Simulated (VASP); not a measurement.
Write the native input for VASP 6.6.1 that does the following.

- Task: relaxation of cell and atoms
- Functional: PBEsol
- Dispersion: D4
- Potentials or basis: VASP PAW PBE potentials, release 64 (Ga_d, F)
- Cutoff: 600 eV
- k mesh: 9 × 9 × 9
- Occupations: fermi-dirac, width 0.05 eV
- Spin: no spin polarisation
- Further INCAR settings: ALGO = Normal; EDIFF = 1e-06; IBRION = 2; EDIFFG = -0.02; NSW = 60; ISIF = 3

The structure of GaF lies in POSCAR:

```
GaF
1.0
    0.0000000000      2.5769602800      2.5769602800
    2.5769602800      0.0000000000      2.5769602800
    2.5769602800      2.5769602800      0.0000000000
Ga F
1 1
Direct
    0.2500000000      0.2500000000      0.2500000000
    0.0000000000      0.0000000000      0.0000000000
```

The cell was built by a generator and needn't be a form met in nature.

The input as run:

INCAR

```
SYSTEM = GaF
PREC     = Accurate       ! precision mode
ENCUT    = 600            ! plane-wave cutoff, eV
EDIFF    = 1E-6           ! SCF threshold, eV
ISMEAR   = -1             ! smearing method
SIGMA    = 0.05           ! smearing width, eV
LREAL    = .FALSE.        ! projectors in reciprocal space
LASPH    = .TRUE.         ! aspherical terms in the spheres
NELM     = 60             ! most SCF steps
ALGO     = Normal         ! electronic algorithm
ISIF     = 3              ! what is computed and relaxed
LWAVE    = .FALSE.        ! write WAVECAR
LCHARG   = .FALSE.        ! write CHGCAR
GGA      = PS             ! functional
IVDW     = 13             ! dispersion correction
IBRION   = 2              ! ionic algorithm
NSW      = 60             ! ionic steps
EDIFFG   = -0.02          ! ionic threshold
```

KPOINTS

```
Automatic mesh
0
G
  9 9 9
  0 0 0
```

Potentials or basis: VASP PAW PBE potentials, release 64 (Ga_d, F).

Command:

```console
$ cat potpaw_PBE.64/Ga_d/POTCAR potpaw_PBE.64/F/POTCAR > POTCAR
$ mpirun -np 1 vasp_std > vasp.out
```

Results of the run:

```
Relaxed volume                         : 21.36 Å³/atom
Relaxed cell                           : a = 3.924 Å, b = 3.924 Å, c = 3.924 Å, α = 60.00°, β = 60.00°, γ = 60.00°
Space group after relaxing (to 0.05 Å) : F-43m (No. 216)
Energy gained by relaxing              : 136.0 meV/atom
Ionic steps                            : 7
Pressure after relaxing                : 0.1 GPa
Band gap on the k mesh                 : 2.03 eV, direct
Dispersion energy per atom             : -0.138 eV
```

Caveat: the volume moved by over 15 % at a fixed basis, so the end points are rough; the PAW data sets were made with another functional, which shifts forces and pressure a little; an odd mesh through Γ misses points on the zone boundary, where band edges often lie.

Run time: 110 s on 1 thread of AMD EPYC 7R13 Processor (Zen 3), on a shared host, peak memory 0.15 GiB.
